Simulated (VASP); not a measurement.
OSZICAR of a VASP run on FePt (L1_0):

OSZICAR:
```
       N       E                     dE             d eps       ncg     rms          rms(c)
DAV:   1     0.872563367341E+02    0.87256E+02   -0.74769E+03 13273   0.125E+03
DAV:   2    -0.116365276985E+02   -0.98893E+02   -0.90460E+02 13210   0.265E+02
DAV:   3    -0.158411106674E+02   -0.42046E+01   -0.38960E+01 15341   0.643E+01
DAV:   4    -0.159069711656E+02   -0.65860E-01   -0.65207E-01 14483   0.694E+00
DAV:   5    -0.159083962402E+02   -0.14251E-02   -0.14204E-02 16035   0.116E+00    0.164E+01
DAV:   6    -0.167392371035E+02   -0.83084E+00   -0.15979E+01 13437   0.844E+01    0.193E+01
DAV:   7    -0.145113942034E+02    0.22278E+01   -0.13529E+01 16218   0.912E+01    0.954E+00
DAV:   8    -0.142319155892E+02    0.27948E+00   -0.60779E-01 16148   0.142E+01    0.458E+00
DAV:   9    -0.143424855528E+02   -0.11057E+00   -0.14577E-01 16159   0.684E+00    0.572E+00
DAV:  10    -0.141519303859E+02    0.19056E+00   -0.11082E-01 16281   0.712E+00    0.300E+00
DAV:  11    -0.141026798660E+02    0.49251E-01   -0.48998E-02 18465   0.462E+00    0.140E+00
DAV:  12    -0.140969937310E+02    0.56861E-02   -0.13562E-02 18453   0.232E+00    0.102E+00
DAV:  13    -0.141028609950E+02   -0.58673E-02   -0.31719E-02 17812   0.243E+00    0.779E-01
DAV:  14    -0.141034937540E+02   -0.63276E-03   -0.37517E-02 17276   0.226E+00    0.527E-01
DAV:  15    -0.141017100512E+02    0.17837E-02   -0.34437E-03 17165   0.101E+00    0.408E-01
DAV:  16    -0.141010669679E+02    0.64308E-03   -0.13495E-03 17252   0.643E-01    0.290E-01
DAV:  17    -0.141012744610E+02   -0.20749E-03   -0.20106E-03 18724   0.460E-01    0.156E-01
DAV:  18    -0.141014126449E+02   -0.13818E-03   -0.24175E-03 18104   0.482E-01    0.533E-02
DAV:  19    -0.141014383041E+02   -0.25659E-04   -0.88324E-05 17641   0.155E-01    0.477E-02
DAV:  20    -0.141014586929E+02   -0.20389E-04   -0.24230E-04 17949   0.154E-01    0.756E-03
DAV:  21    -0.141014622984E+02   -0.36054E-05   -0.92899E-06 13429   0.297E-02    0.678E-03
DAV:  22    -0.141014621255E+02    0.17287E-06   -0.44503E-06  7444   0.305E-02
   1 F= -.14101462E+02 E0= -.14101664E+02  d E =0.604343E-03  mag=     0.0001
```

Q: Which electronic solver shows in the log?

A: It is blocked Davidson (ALGO = Normal, or the opening steps of other solvers). The INCAR had ALGO = Normal.

Q: How was spin treated?

A: Collinear spin (ISPIN = 2): the summary line carries one mag value, 0.00 μB in the cell.

Q: Can the final energy be trusted as converged?

A: Numerically yes: the calculation finished and met its thresholds. But from a small starting moment it settled on a non-magnetic state, while L1_0 FePt is a ferromagnet, so this is not the energy of the magnetic ground state. It stopped with EDIFF = 1E-6, NELM = 100 (PBE GGA, plane waves, VASP's PBE PAW potentials (set 64)).

The compound is FePt in the L1_0 structure. The cell is strained from tetragonal to orthorhombic (a = 2.656 Å, b = 2.738 Å, c = 3.634 Å) and was not relaxed, and atoms are displaced from their ideal sites. The run is one of a series of settings (MAGMOM = 0.6 0.0 against the base run), some of them coarse on purpose.
